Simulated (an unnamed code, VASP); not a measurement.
# Cross-check of BeC2 between VASP and the unnamed code

Wanted: the spread between two codes on one cell, functional and k mesh. The cell is generated by rule, not measured, and may not be a known phase. The cell is taken from a series of runs on this material, whose earlier steps may have relaxed, scaled, displaced or heated it; both programs get it as it stands.

Method: plane waves, with VASP 6.6.1 beside it; PBEsol, in the unnamed code.

The structure was built from a prototype and need not be the compound's stable phase.

**1. Set-up**

It takes space group I4/mmm (No. 139, tetragonal). Conventional cell: a = 3.609 Å, b = 3.609 Å, c = 4.668 Å, α = 90.00°, β = 90.00°, γ = 90.00°. Nearest to Be lie 2 C at 1.71 Å. Nearest to C lie 1 C at 1.25 Å and 1 Be at 1.71 Å. Farther neighbours are not listed.

Structure file:

```cif
data_structure
_symmetry_space_group_name_H-M 'I4/mmm'
_symmetry_Int_Tables_number 139
_cell_length_a 3.6093
_cell_length_b 3.6093
_cell_length_c 4.6680
_cell_angle_alpha 90.000
_cell_angle_beta 90.000
_cell_angle_gamma 90.000
_cell_volume 60.81
loop_
_atom_site_label
_atom_site_type_symbol
_atom_site_symmetry_multiplicity
_atom_site_Wyckoff_symbol
_atom_site_fract_x
_atom_site_fract_y
_atom_site_fract_z
_atom_site_occupancy
Be1 Be 2 a 0.00000 0.00000 0.00000 1
C1 C 4 e 0.00000 0.00000 0.63398 1
```

**2. The unnamed code: relaxation of cell and atoms, PBEsol**

The unnamed code runs on its default PAW (the set named soft_2) files.

The relaxed volume is the usual yardstick between codes: in a stiff, nearly cubic crystal its relative difference is about their pressure difference at one cell divided by the bulk modulus.

Contents of input.yaml:

```yaml
crystal:
  lattice:
    - [-1.8046357245, 1.8046357245, 2.3340143364]
    - [1.8046357245, -1.8046357245, 2.3340143364]
    - [1.8046357245, 1.8046357245, -2.3340143364]
  atoms:
    - { symbol: Be, position: [0.0, 0.0, 0.0] }
    - { symbol: C, position: [0.633979294, 0.633979294, 0.0] }
    - { symbol: C, position: [0.366020706, 0.366020706, 0.0] }
kpoints:
  mp_grid: { grid: [12, 12, 12] }
hamiltonian:
  xc: pbesol
scf:
  occupations: { method: fixed }
output:
  forces: true
  stress: true
  eigenvalues: true
relax:
  adjacent_minimum: "off"
  f_tol: 0.001
  max_steps: 60
  cell: { stress_tol: 0.01 }
```

The run is started by

```sh
dft run input.yaml --threads 8 --pin off --max-ram 14336MiB --backend cpu --events-out ev --progress --plain --runs-dir out
```

Numbers of over 12 decimals in the logs are rounded to 6 here.

Log:

```text
Engine: dft, aarch64-unknown-linux-gnu
Pseudopotentials: kind: paw
Pseudopotential: Be, paw, valence charge 2, recommended cutoff 420 eV (normal), Be.paw
Pseudopotential: C, paw, valence charge 4, recommended cutoff 420 eV (normal), C.paw
Functional definition: PBEsol
  exchange = pbesol_x
  correlation = pbesol_c
Crystal: 3 atoms, lattice volume = 30.405 Å³
Basis set: ecut = 420 eV, 587 PW (Γ), exchange–correlation on 48×48×48 points (8 copies of the dense FFT grid, shifted against one another)
Bands: 9, of which v1, the nominal top of the filled ones, is band 5 counted from 1 (4 counted from 0)
Symmetry: 16 space group operations
Space group: I4/mmm (ITA 139), of the structure as read, at distance tolerance 3.1e-5 Å
k-points: 163 of 1728
Non-local potential: Be, projectors of the file, l = 0: 2, l = 1: 2, l = 2: 1
Non-local potential: C, projectors of the file, l = 0: 2, l = 1: 2, l = 2: 1
PAW form: soft (Blöchl's): semilocal exchange-correlation on the pseudo side does not see the compensation charge
PAW frozen core: Be, regenerated for the run's functional, and the local potential with it (the file was generated under x = pbe(κ = 0.804, μ = 0.219515), c = pbe(β = 0.066725))
PAW frozen core: C, regenerated for the run's functional, and the local potential with it (the file was generated under x = pbe(κ = 0.804, μ = 0.219515), c = pbe(β = 0.066725))
PAW one-centre angular grid: Be, 110 points (default); XC on 64 Gauss nodes
PAW one-centre angular grid: C, 110 points (default); XC on 64 Gauss nodes
Initial density: superposition of atomic densities (neutral atoms: chi_scale 0, normalization atom), corrected by the library's trained network
Initial wavefunctions: pseudopotential atomic-orbital guess
Functional: x = pbesol(κ = 0.804, μ = 0.123457), c = pbesol(β = 0.046)
SCF iter   1: F=—  HF=-581.045578 eV  |F-HF|=—  |Δ(HF+E_count)|=         —  Δρ=5.28e-3  dr2=1.00e-2  ethr=1.77e-3  ⟨swp⟩=5.0  Hψ=9356  notcnv=0  defer=293
preconditioner: auto → none  [insulator: Δε(μ)=2.103 eV  Ē_g=11.848 eV  n_scr=8 (ndim 8)  ℏωp=21.3 eV  f_vac=0.000  ε∞_Penn≈4.2]
SCF iter   2: F=—  HF=-581.043894 eV  |F-HF|=—  |Δ(HF+E_count)|=   1.68e-3  Δρ=1.85e-3  dr2=6.67e-4  ethr=1.00e-4  ⟨swp⟩=2.7  Hψ=3718  notcnv=0  defer=326
SCF iter   3: F=—  HF=-581.044127 eV  |F-HF|=—  |Δ(HF+E_count)|=   2.33e-4  Δρ=7.56e-4  dr2=1.17e-4  ethr=6.67e-6  ⟨swp⟩=2.6  Hψ=2116  notcnv=0  defer=325
SCF iter   4: F=—  HF=-581.044206 eV  |F-HF|=—  |Δ(HF+E_count)|=   7.97e-5  Δρ=6.01e-5  dr2=7.06e-7  ethr=1.17e-6  ⟨swp⟩=2.3  Hψ=2235  notcnv=0  defer=205
SCF iter   5: F=—  HF=-581.044228 eV  |F-HF|=—  |Δ(HF+E_count)|=   2.12e-5  Δρ=1.22e-5  dr2=4.26e-8  ethr=7.06e-9  ⟨swp⟩=2.5  Hψ=2417  notcnv=0
SCF iter   6: F=-581.044227 eV  HF=-581.044227 eV  |F-HF|=3.91e-10  |Δ(HF+E_count)|=   1.56e-8  Δρ=2.58e-6  dr2=1.18e-9  ethr=4.26e-10  ⟨swp⟩=3.8  Hψ=7541  notcnv=0
SCF 1 converged in 6 iterations: F = -581.044227 eV  dr2 = 1.18e-9
  greatest PAW one-centre occupation: 0.711 electrons in one spin orbital (limit 2), on the C atom at site 2 (counted from 0), in its partial waves of l = 0
relax step   1: F+E_penalty+E_count = -581.04422749 eV  Δ(F+E_penalty+E_count) = +0.000e0 eV  max|allowed force component| = 2.232e-4 eV/Å  Δτ_max = 0.0000 Å  P = +0.003 GPa  Ω = 30.405 Å³  (6 SCF iters, dr2 threshold 1.00e-7 eV, accepted)
[...]
relax step   2: F+E_penalty+E_count = -581.04420724 eV  Δ(F+E_penalty+E_count) = +2.024e-5 eV  max|allowed force component| = 9.479e-5 eV/Å  Δτ_max = 0.0000 Å  P = -0.004 GPa  Ω = 30.415 Å³  energy of the carried Pulay correction = -2.139e-5 eV  (4 SCF iters, dr2 threshold 2.46e-9 eV, accepted)
[...]
relax step   3: F+E_penalty+E_count = -581.04419293 eV  Δ(F+E_penalty+E_count) = +1.432e-5 eV  max|allowed force component| = 1.335e-3 eV/Å  Δτ_max = 0.0001 Å  P = +0.011 GPa  Ω = 30.421 Å³  energy of the carried Pulay correction = -3.600e-5 eV  (4 SCF iters, dr2 threshold 2.07e-9 eV, accepted)
[...]
relax step   4: F+E_penalty+E_count = -581.04418829 eV  Δ(F+E_penalty+E_count) = +4.637e-6 eV  max|allowed force component| = 3.065e-4 eV/Å  Δτ_max = 0.0000 Å  P = -0.001 GPa  Ω = 30.424 Å³  energy of the carried Pulay correction = -4.079e-5 eV  (3 SCF iters, dr2 threshold 1.95e-9 eV, accepted)
[...]
relax step   5: F+E_penalty+E_count = -581.04424094 eV  Δ(F+E_penalty+E_count) = -5.264e-5 eV  max|allowed force component| = 2.247e-4 eV/Å  Δτ_max = 0.0000 Å  P = +0.001 GPa  Ω = 30.424 Å³  stress off target by 1.67e-3 GPa  SCF on the basis re-selected at this cell (its energy is not comparable with the rows above)  (5 SCF iters)
basis re-selected at this cell: Δ(F+E_penalty+E_count) = -5.264e-5 eV, ΔP = +0.002 GPa vs the last step (what re-selecting the basis moved, of the pressure what is left beyond the Pulay correction that the steps carried, after the strain that the cell walked since its last selection, with what the two solves' SCF thresholds leave and, on support functions, any second-order correction that the steps lacked; it is no m [...]
SCF converged after 5 iterations
Free energy (F): -581.044241 eV
Harris-Foulkes:  -581.044241 eV  (|F-HF|=0.00e0)
Internal energy: -581.044241 eV  (E = F + TS)
E sigma→0 (E₀):  -581.044241 eV
Fermi energy:    3.845052 eV
--- Per-component energies (eV) ---
  E_band       = -13.598521
  E_kinetic    = 191.339178
  E_local      = -263.295045  (includes V_loc(G=0)·N_el)
  E_nonlocal   = 61.638382
  E_hartree    = 73.073754
  E_xc         = -111.896483
  E_vxc        = -135.269738  (∫ρ·V_xc dr)
  E_paw        = -247.346778  (= ΣΔE_a)
  E_vpaw       = -14.158824  (= ΣTr[D̂ρ^β])
  E_aug_tail   = 0.000013  (compensation charges beyond the density's cutoff)
  E_ewald      = -284.608994
  E_core_change = 0.051732  (= ΣΔE_core)
  E_smearing   = -0.000000  (= −TS)
  E_closure    = 0.000000  (closes the sum)
  Σ components = -581.044241   (vs F -581.044241, Δ=0.00e0)
--- Forces (eV/Å), atoms counted from 1 ---
  atom   1  Be     0.00000000     0.00000000     0.00000000
  atom   2  C      0.00000000     0.00000000     0.00022471
  atom   3  C     -0.00000000     0.00000000    -0.00022471
  max |Σ_I F_I| component: 1.67e-16 eV/Å
--- Stress (GPa, compression-positive) ---
        0.001668       0.000000       0.000000
        0.000000       0.001668      -0.000000
        0.000000       0.000000      -0.000995
  P = ⅓ Tr σ = 0.0008 GPa (0.008 kbar)
--- Band table (eV; the first three rows and the last of 163) ---
  k-point 0: bands = ["-10.1725", "-0.5046", "0.4998", "3.8451", "3.8451", "7.9599", "7.9599", "11.8006", "11.8006"]
  k-point 1: bands = ["-10.0996", "-0.6018", "0.3274", "3.7816", "3.8067", "7.7822", "8.3030", "11.2049", "11.6220"]
  k-point 2: bands = ["-9.8916", "-0.8350", "-0.0888", "3.4239", "3.6963", "7.3438", "9.2057", "10.6290", "11.2935"]
  k-point 162: bands = ["-8.4917", "-3.4562", "0.6388", "0.6388", "1.6633", "10.5125", "10.8538", "12.3451", "12.3451"]
--- Relaxed structure (4 steps of the walk, 4 accepted, 1 SCFs on fresh bases) ---
  F+E_penalty+E_count = -581.04424094 eV   max|allowed force component| = 2.247e-4 eV/Å   (the final SCF, on the basis selected at the relaxed cell)
  cell:  # Å, volume = 30.4237 Å³
    - [-1.805273, 1.805273, 2.333817]
    - [1.805273, -1.805273, 2.333817]
    - [1.805273, 1.805273, -2.333817]
  atoms:
    - { symbol: Be, position: [0, 0, 0] }
    - { symbol: C, position: [0.633986, 0.633986, 0] }
    - { symbol: C, position: [0.366014, 0.366014, 0] }
```

Elapsed: 1.9 s, on 8 threads of Arm Neoverse V2, shared host; peak memory 0.37 GiB.

The column dr2 measures how far the density is from self-consistency, as an energy; F and HF (Harris–Foulkes) agree once it is small.

[end of part 1 of 2]

[Lines on the potential files, build, host, timing and source positions are cut from VASP's logs without a mark.]

[Logs are printed without paths, hosts, clocks, repeated set-up lines and the standing remarks that a program may print on its own settings, such as how far it seeks lower states.]

[Hosts, paths, dates, database ids (printed as entryN), source tags and the programs' standing remarks are cut or masked in the printed files.]

[VASP runs that did not converge can be left out without a line of their own.]
